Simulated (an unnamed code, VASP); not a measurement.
# Cross-check of C ((8,8) graphene nanotube bundle) between VASP and the unnamed code

One calculation is typed for both programs; each brings its own data sets. How far apart do they land? Of the first pair: The structure shown is the start of the unnamed-code relaxation below; VASP solves that cell, so the two are compared at the walk's first step.

Method: plane waves, with VASP 6.6.1 beside it; PBEsol, in the unnamed code.

**1. Starting point**

The cell holds 191 atoms: 191 C. Its edges and angles: a = 14.150 Å, b = 14.150 Å, c = 14.760 Å, α = 90.0°, β = 90.0°, γ = 120.0°. It derives from C (graphene). As first built, before any earlier steps moved the atoms or strained the cell (in the runner's words): graphene sheet (a = 2.46 A) rolled into an (8,8) tube of diameter 10.85 A, 6 periods, hexagonal bundle with 3.3 A between walls; every coordinate displaced by a Gaussian of 0.05 A. The structure's axis is c. Nearest the centre at fractional (0.440, 0.271, 0.417): C68 at 1.42 Å, C98 at 1.42 Å, C67 at 1.42 Å, C66 at 2.45 Å, C69 at 2.45 Å, C101 at 2.45 Å, C97 at 2.45 Å, C99 at 2.46 Å.

**2. The unnamed code: relaxation, PBEsol**

The unnamed code runs on its default PAW (the set named soft_2) files.

The two programs are compared at the cell with which this relaxation starts, whose forces are those of its first step.

The input, input.yaml:

```yaml
crystal:
  lattice:
    - [14.15015, 0.0, 0.0]
    - [-7.07508, 12.25439, 0.0]
    - [0.0, 0.0, 14.76]
  atoms:
    - { symbol: C, position: [0.40989, 0.05864, 0.08376] }
    - { symbol: C, position: [0.42881, 0.1158, 0.00042] }
[... 1 atom line left out ...]
    - { symbol: C, position: [0.43981, 0.27087, 0.08366] }
    - { symbol: C, position: [0.40935, 0.35211, 0.08371] }
[... 27 atom lines left out ...]
    - { symbol: C, position: [0.4097, 0.05872, 0.25045] }
    - { symbol: C, position: [0.4287, 0.11589, 0.16707] }
    - { symbol: C, position: [0.44387, 0.22258, 0.16702] }
    - { symbol: C, position: [0.43993, 0.27097, 0.25035] }
    - { symbol: C, position: [0.40951, 0.35224, 0.2504] }
    - { symbol: C, position: [0.38375, 0.38462, 0.16707] }
    - { symbol: C, position: [0.3143, 0.42981, 0.16698] }
    - { symbol: C, position: [0.27065, 0.4415, 0.25032] }
[... 14 atom lines left out ...]
    - { symbol: C, position: [0.68668, 0.57124, 0.33376] }
    - { symbol: C, position: [0.73027, 0.55945, 0.25039] }
[... 6 atom lines left out ...]
    - { symbol: C, position: [0.3138, 0.88613, 0.33378] }
    - { symbol: C, position: [0.35205, 0.94337, 0.25045] }
    - { symbol: C, position: [0.40979, 0.05869, 0.41711] }
    - { symbol: C, position: [0.42866, 0.11595, 0.33381] }
    - { symbol: C, position: [0.44391, 0.22267, 0.33373] }
    - { symbol: C, position: [0.40955, 0.35235, 0.41711] }
    - { symbol: C, position: [0.38387, 0.38473, 0.33375] }
    - { symbol: C, position: [0.31429, 0.42977, 0.33365] }
    - { symbol: C, position: [0.27075, 0.44164, 0.417] }
[... 12 atom lines left out ...]
    - { symbol: C, position: [0.59169, 0.649, 0.41701] }
    - { symbol: C, position: [0.61731, 0.61651, 0.33368] }
    - { symbol: C, position: [0.68661, 0.57114, 0.50041] }
    - { symbol: C, position: [0.7302, 0.55936, 0.41709] }
    - { symbol: C, position: [0.8303, 0.55942, 0.41703] }
[... 5 atom lines left out ...]
    - { symbol: C, position: [0.31388, 0.88607, 0.5004] }
    - { symbol: C, position: [0.35213, 0.94333, 0.41709] }
    - { symbol: C, position: [0.40983, 0.05869, 0.58374] }
    - { symbol: C, position: [0.42875, 0.11591, 0.50042] }
    - { symbol: C, position: [0.44382, 0.22257, 0.50035] }
    - { symbol: C, position: [0.43973, 0.27081, 0.58373] }
    - { symbol: C, position: [0.40929, 0.352, 0.58377] }
    - { symbol: C, position: [0.38378, 0.38466, 0.50044] }
    - { symbol: C, position: [0.3143, 0.42983, 0.50036] }
    - { symbol: C, position: [0.27066, 0.44155, 0.58368] }
[... 13 atom lines left out ...]
    - { symbol: C, position: [0.61729, 0.61646, 0.50032] }
[... 1 atom line left out ...]
    - { symbol: C, position: [0.73018, 0.55938, 0.58376] }
[... 7 atom lines left out ...]
    - { symbol: C, position: [0.35215, 0.94332, 0.58375] }
[... 1 atom line left out ...]
    - { symbol: C, position: [0.42881, 0.11585, 0.66712] }
    - { symbol: C, position: [0.44377, 0.22246, 0.66708] }
    - { symbol: C, position: [0.43975, 0.27082, 0.75037] }
    - { symbol: C, position: [0.40938, 0.35211, 0.75042] }
    - { symbol: C, position: [0.38369, 0.38455, 0.66713] }
    - { symbol: C, position: [0.31432, 0.42982, 0.66702] }
[... 56 atom lines left out ...]
    - { symbol: C, position: [0.35227, 0.94323, 0.91708] }
kpoints:
  mp_grid: { grid: [1, 1, 1] }
hamiltonian:
  xc: pbesol
scf:
  occupations: { method: gaussian, width: 0.05 }
output:
  forces: true
  eigenvalues: true
relax:
  f_tol: 0.05
  max_steps: 90
```

Launch:

```console
$ dft run input.yaml --threads 8 --pin off --max-ram 15872MiB --backend cpu --events-out ev --progress --plain --runs-dir out
```

Numbers of over 12 decimals in the logs are rounded to 6 here.

The log of the run:

```text
Engine: dft, aarch64-unknown-linux-gnu
Pseudopotentials: kind: paw
Pseudopotential: C, paw, valence charge 4, recommended cutoff 420 eV (normal), C.paw
Functional definition: PBEsol
  exchange = pbesol_x
  correlation = pbesol_c
Crystal: 191 atoms, lattice volume = 2559.406 Å³
Basis set: ecut = 420 eV, 49963 PW (Γ), exchange–correlation on 192×192×200 points (8 copies of the dense FFT grid, shifted against one another)
Bands: 573, of which v1, the nominal top of the filled ones, is band 382 counted from 1 (381 counted from 0)
Symmetry: 1 space group operations
Space group: P1 (ITA 1), of the structure as read, at distance tolerance 1.4e-4 Å
k-points: 1
Non-local potential: C, projectors of the file, l = 0: 2, l = 1: 2, l = 2: 1
PAW form: soft (Blöchl's): semilocal exchange-correlation on the pseudo side does not see the compensation charge
PAW frozen core: C, regenerated for the run's functional, and the local potential with it (the file was generated under x = pbe(κ = 0.804, μ = 0.219515), c = pbe(β = 0.066725))
PAW one-centre angular grid: C, 110 points (default); XC on 64 Gauss nodes
Initial density: superposition of atomic densities (neutral atoms: chi_scale 0, normalization atom), corrected by the library's trained network
Initial wavefunctions: pseudopotential atomic-orbital guess
Functional: x = pbesol(κ = 0.804, μ = 0.123457), c = pbesol(β = 0.046)
SCF iter   1: F=—  HF=-47095.483053 eV  |F-HF|=—  |Δ(HF+E_count)|=         —  Δρ=6.07e-3  dr2=1.88e0  ethr=1.77e-3  ⟨swp⟩=7.0  Hψ=2641  notcnv=0  defer=143
preconditioner: auto → LDOS  [insulator: Δε(μ)=0.167 eV  Ē_g=15.087 eV  σ=0.050 eV  W_gap=0.98  n_scr=466 (ndim 8)  ℏωp=20.3 eV  f_vac=0.334  D(μ)=2.86/eV (n_scr^D=2)  ε∞_Penn≈2.8  β→1.0]
SCF iter   2: F=—  HF=-47096.430411 eV  |F-HF|=—  |Δ(HF+E_count)|=   9.47e-1  Δρ=1.43e-2  dr2=1.64e1  ethr=2.46e-4  ⟨swp⟩=4.0  Hψ=1349  notcnv=0  defer=180  recentre
SCF iter   3: F=—  HF=-47095.428789 eV  |F-HF|=—  |Δ(HF+E_count)|=    1.00e0  Δρ=3.67e-3  dr2=8.46e-1  ethr=2.46e-4  ⟨swp⟩=4.0  Hψ=702  notcnv=0  defer=180
SCF iter   4: F=—  HF=-47095.429275 eV  |F-HF|=—  |Δ(HF+E_count)|=   4.86e-4  Δρ=1.76e-3  dr2=2.13e-1  ethr=1.11e-4  ⟨swp⟩=1.0  Hψ=659  notcnv=0  defer=180
SCF iter   5: F=—  HF=-47095.423792 eV  |F-HF|=—  |Δ(HF+E_count)|=   5.48e-3  Δρ=4.95e-4  dr2=8.81e-3  ethr=2.79e-5  ⟨swp⟩=2.0  Hψ=514  notcnv=0  defer=180
SCF iter   6: F=—  HF=-47095.424220 eV  |F-HF|=—  |Δ(HF+E_count)|=   4.27e-4  Δρ=3.54e-4  dr2=4.84e-3  ethr=1.15e-6  ⟨swp⟩=2.0  Hψ=686  notcnv=0  defer=180
SCF iter   7: F=—  HF=-47095.424109 eV  |F-HF|=—  |Δ(HF+E_count)|=   1.11e-4  Δρ=2.99e-4  dr2=4.37e-3  ethr=6.33e-7  ⟨swp⟩=2.0  Hψ=394  notcnv=0  defer=180
SCF iter   8: F=—  HF=-47095.424057 eV  |F-HF|=—  |Δ(HF+E_count)|=   5.21e-5  Δρ=1.92e-4  dr2=1.51e-3  ethr=5.72e-7  ⟨swp⟩=1.0  Hψ=393  notcnv=0  defer=180
SCF iter   9: F=—  HF=-47095.424010 eV  |F-HF|=—  |Δ(HF+E_count)|=   4.67e-5  Δρ=1.08e-4  dr2=5.49e-4  ethr=1.98e-7  ⟨swp⟩=2.0  Hψ=452  notcnv=0  defer=180
SCF iter  10: F=-47095.423954 eV  HF=-47095.423997 eV  |F-HF|=4.32e-5  |Δ(HF+E_count)|=   1.30e-5  Δρ=3.87e-5  dr2=5.82e-5  ethr=8.18e-9  ⟨swp⟩=29.0  Hψ=5323  notcnv=0
SCF 1 converged in 10 iterations: F = -47095.423954 eV  dr2 = 5.82e-5
  greatest PAW one-centre occupation: 0.673 electrons in one spin orbital (limit 2), on the C atom at site 64 (counted from 0), in its partial waves of l = 0
relax step   1: F+E_penalty+E_count = -47095.42395399 eV  Δ(F+E_penalty+E_count) = +0.000e0 eV  max|allowed force component| = 1.876e0 eV/Å  Δτ_max = 0.0000 Å  (10 SCF iters, dr2 threshold 6.25e-5 eV, accepted)
Initial density: handed on by an earlier stage of this run
Initial wavefunctions: those handed on with the density
iter 1 solved again at ethr=8.92e-5 eV; its pass at ethr=3.10e-3 eV (dr2=6.82e-1 eV) is discarded
SCF iter   1: F=—  HF=-47096.038056 eV  |F-HF|=—  |Δ(HF+E_count)|=         —  Δρ=6.31e-3  dr2=7.26e-1  ethr=8.92e-5  ⟨swp⟩=1.0  Hψ=1602  notcnv=0  defer=180
preconditioner: auto → LDOS  [insulator: Δε(μ)=0.066 eV  Ē_g=14.763 eV  σ=0.050 eV  W_gap=0.65  n_scr=466 (ndim 8)  ℏωp=20.3 eV  f_vac=0.332  D(μ)=29.12/eV (n_scr^D=144)  ε∞_Penn≈2.9  β→1.0]
SCF iter   2: F=—  HF=-47095.930142 eV  |F-HF|=—  |Δ(HF+E_count)|=   1.08e-1  Δρ=3.36e-3  dr2=4.43e-1  ethr=8.92e-5  ⟨swp⟩=2.0  Hψ=776  notcnv=0  defer=180
SCF iter   3: F=—  HF=-47095.815359 eV  |F-HF|=—  |Δ(HF+E_count)|=   1.15e-1  Δρ=6.60e-4  dr2=1.52e-2  ethr=5.80e-5  ⟨swp⟩=2.0  Hψ=699  notcnv=0  defer=180
SCF iter   4: F=—  HF=-47095.814282 eV  |F-HF|=—  |Δ(HF+E_count)|=   1.08e-3  Δρ=4.31e-4  dr2=7.71e-3  ethr=1.98e-6  ⟨swp⟩=2.0  Hψ=801  notcnv=0  defer=180
SCF iter   5: F=—  HF=-47095.813970 eV  |F-HF|=—  |Δ(HF+E_count)|=   3.12e-4  Δρ=3.22e-4  dr2=4.85e-3  ethr=1.01e-6  ⟨swp⟩=3.0  Hψ=713  notcnv=0  defer=180
[...]
- { symbol: C, position: [0.590218, 0.645126, 0.417470] }
    - { symbol: C, position: [0.617263, 0.613958, 0.334389] }
    - { symbol: C, position: [0.687199, 0.569460, 0.501600] }
    - { symbol: C, position: [0.731311, 0.558363, 0.418540] }
    - { symbol: C, position: [0.832321, 0.560243, 0.419122] }
    - { symbol: C, position: [0.887802, 0.572725, 0.335921] }
    - { symbol: C, position: [0.00329448, 0.621580, 0.503239] }
    - { symbol: C, position: [0.060780, 0.655285, 0.419915] }
    - { symbol: C, position: [0.170577, 0.740744, 0.420315] }
    - { symbol: C, position: [0.220030, 0.791399, 0.337127] }
    - { symbol: C, position: [0.313713, 0.897195, 0.503729] }
    - { symbol: C, position: [0.345661, 0.956487, 0.420770] }
    - { symbol: C, position: [0.421258, 0.067118, 0.587883] }
    - { symbol: C, position: [0.442702, 0.126926, 0.504654] }
    - { symbol: C, position: [0.485005, 0.238115, 0.507282] }
    - { symbol: C, position: [0.467269, 0.281780, 0.584578] }
    - { symbol: C, position: [0.412092, 0.341724, 0.577833] }
    - { symbol: C, position: [0.371260, 0.349713, 0.489751] }
    - { symbol: C, position: [0.301553, 0.397599, 0.493335] }
    - { symbol: C, position: [0.261098, 0.414699, 0.577587] }
    - { symbol: C, position: [0.163736, 0.420507, 0.579018] }
    - { symbol: C, position: [0.110683, 0.414130, 0.662672] }
    - { symbol: C, position: [-0.00507075, 0.374463, 0.497485] }
    - { symbol: C, position: [0.937351, 0.343402, 0.581014] }
[...]
- { symbol: C, position: [0.833347, 0.561900, 0.918932] }
    - { symbol: C, position: [0.889213, 0.575354, 0.835877] }
    - { symbol: C, position: [0.00396969, 0.623171, 0.00303575] }
    - { symbol: C, position: [0.062127, 0.657536, 0.920021] }
    - { symbol: C, position: [0.172940, 0.741581, 0.920687] }
    - { symbol: C, position: [0.225277, 0.789886, 0.837506] }
    - { symbol: C, position: [0.315404, 0.897950, 0.005114] }
    - { symbol: C, position: [0.356422, 0.953616, 0.921672] }
```

Elapsed: 7.2 min, on 8 threads of Arm Neoverse V2, shared host; peak memory 3.8 GiB.

**3. VASP: single point, PBEsol, start cell, pair 1**

The same cell, functional, mesh and smearing now go to VASP, with its own data sets.

Lines of VASP's logs that name or quote its potential files are left out.

The input, INCAR:

```
SYSTEM = C
PREC = Accurate
ENCUT = 520
EDIFF = 1E-06
NELM = 120
ISMEAR = 0
SIGMA = 0.05
LREAL = Auto
ALGO = Normal
GGA = PS
NBANDS = 515
LORBIT = 11
LWAVE = .FALSE.
LCHARG = .FALSE.
ISIF = 2
LASPH = .TRUE.
GGA_COMPAT = .FALSE.
EFERMI = MIDGAP
```

The input, POSCAR:

```
C
1.0
   14.1501500000      0.0000000000      0.0000000000
   -7.0750800000     12.2543900000      0.0000000000
    0.0000000000      0.0000000000     14.7600000000
C
191
Direct
    0.4098885295      0.0586402098      0.0837601626
    0.4288094687      0.1158033978      0.0004200542
[... 1 atom line left out ...]
    0.4398115924      0.2708661957      0.0836585366
    0.4093532795      0.3521105498      0.0837127371
[... 27 atom lines left out ...]
    0.4097031852      0.0587218132      0.2504471545
    0.4286988752      0.1158931616      0.1670731707
    0.4438738548      0.2225814586      0.1670189702
    0.4399282382      0.2709722801      0.2503523035
    0.4095104341      0.3522411152      0.2503997290
    0.3837504766      0.3846213479      0.1670731707
    0.3143050494      0.4298133159      0.1669783198
    0.2706501491      0.4414989241      0.2503184282
[... 14 atom lines left out ...]
    0.6866831802      0.5712401841      0.3337601626
    0.7302709041      0.5594484915      0.2503929539
[... 6 atom lines left out ...]
    0.3138023752      0.8861314190      0.3337804878
    0.3520460507      0.9433680501      0.2504471545
    0.4097928704      0.0586891718      0.4171070461
    0.4286567658      0.1159502839      0.3338075881
    0.4439116696      0.2226712223      0.3337330623
    0.4095493423      0.3523471997      0.4171070461
    0.3838671224      0.3847274324      0.3337533875
    0.3142917156      0.4297725142      0.3336517615
    0.2707477803      0.4416376499      0.4169986450
[... 12 atom lines left out ...]
    0.5916917795      0.6490000726      0.4170121951
    0.6173138900      0.6165137555      0.3336788618
    0.6866130169      0.5711422600      0.5004132791
    0.7301977539      0.5593587278      0.4170867209
    0.8303000059      0.5594240105      0.4170325203
[... 5 atom lines left out ...]
    0.3138757398      0.8860661363      0.5003997290
    0.3521316558      0.9433272484      0.4170867209
    0.4098282058      0.0586891718      0.5837398374
    0.4287494380      0.1159094822      0.5004200542
    0.4438203051      0.2225732982      0.5003523035
    0.4397264947      0.2708090733      0.5837330623
    0.4092890900      0.3519963050      0.5837669377
    0.3837779445      0.3846621496      0.5004403794
    0.3142990756      0.4298296366      0.5003590786
    0.2706604960      0.4415478861      0.5836788618
[... 13 atom lines left out ...]
    0.6172853288      0.6164566331      0.5003184282
[... 1 atom line left out ...]
    0.7301817262      0.5593832088      0.5837601626
[... 7 atom lines left out ...]
    0.3521487768      0.9433190881      0.5837533875
[... 1 atom line left out ...]
    0.4288127486      0.1158523598      0.6671205962
    0.4437702498      0.2224590534      0.6670799458
    0.4397517760      0.2708172337      0.7503726287
    0.4093815478      0.3521105498      0.7504200542
    0.3836854868      0.3845479049      0.6671273713
    0.3143232637      0.4298214762      0.6670189702
[... 56 atom lines left out ...]
    0.3522664373      0.9432293243      0.9170799458
```

The input, KPOINTS:

```
Automatic mesh
0
Gamma
1 1 1
0 0 0
```

PAW data sets: C (PBE family, release 64).

Launch:

```console
$ export OMP_NUM_THREADS=3
$ mpirun -np 1 vasp_gam
```

The log of the run:

```text
[banner, memory and clock lines left out]
running    1 mpi-ranks, on    1 nodes
[...]
Offloading initialized ...    1 GPUs detected
[...]
|                                                                             |
|               ----> ADVICE to this user running VASP <----                  |
|                                                                             |
|     You enforced a specific xc type in the INCAR file but a different       |
|     [... a line on the potential file left out ...]
|     I HOPE YOU KNOW WHAT YOU ARE DOING!                                     |
|                                                                             |

 LDA part: xc-table for (Slater+PW92), standard interpolation
 POSCAR, INCAR and KPOINTS ok, starting setup
[...]
entering main loop
       N       E                     dE             d eps       ncg     rms          rms(c)
DAV:   1     0.723999480499E+04    0.72400E+04   -0.40451E+05  1046   0.140E+03
DAV:   2    -0.965966684723E+03   -0.82060E+04   -0.77750E+04  1556   0.339E+02
DAV:   3    -0.190527364941E+04   -0.93931E+03   -0.92627E+03  1228   0.119E+02
DAV:   4    -0.193817027251E+04   -0.32897E+02   -0.32773E+02  1292   0.248E+01
[...]
DAV:  26    -0.181981430384E+04   -0.31803E-04   -0.19500E-05   940   0.415E-03    0.161E-02
DAV:  27    -0.181981431327E+04   -0.94276E-05   -0.77720E-06   804   0.285E-03    0.178E-02
DAV:  28    -0.181981431375E+04   -0.47656E-06   -0.84989E-07   748   0.127E-03
   1 F= -.18198143E+04 E0= -.18197898E+04  d E =-.491222E-01
```

Parts of OUTCAR (step 3):

```text
  FREE ENERGIE OF THE ION-ELECTRON SYSTEM (eV)
  ---------------------------------------------------
  free  energy   TOTEN  =     -1819.8143137478 eV

  energy  without entropy=    -1819.7651915592  energy(sigma->0) =    -1819.78975265
```

The run ends at a pressure of 0.65 GPa, with forces up to 2.1 eV/Å.

(Continued in part 2 of 2.)

[Lines on the potential files, build, host, timing and source positions are cut from VASP's logs without a mark.]

[Logs are printed without paths, hosts, clocks, repeated set-up lines and the standing remarks that a program may print on its own settings, such as how far it seeks lower states.]

[Hosts, paths, dates, database ids (printed as entryN), source tags and the programs' standing remarks are cut or masked in the printed files.]

[VASP runs that did not converge can be left out without a line of their own.]
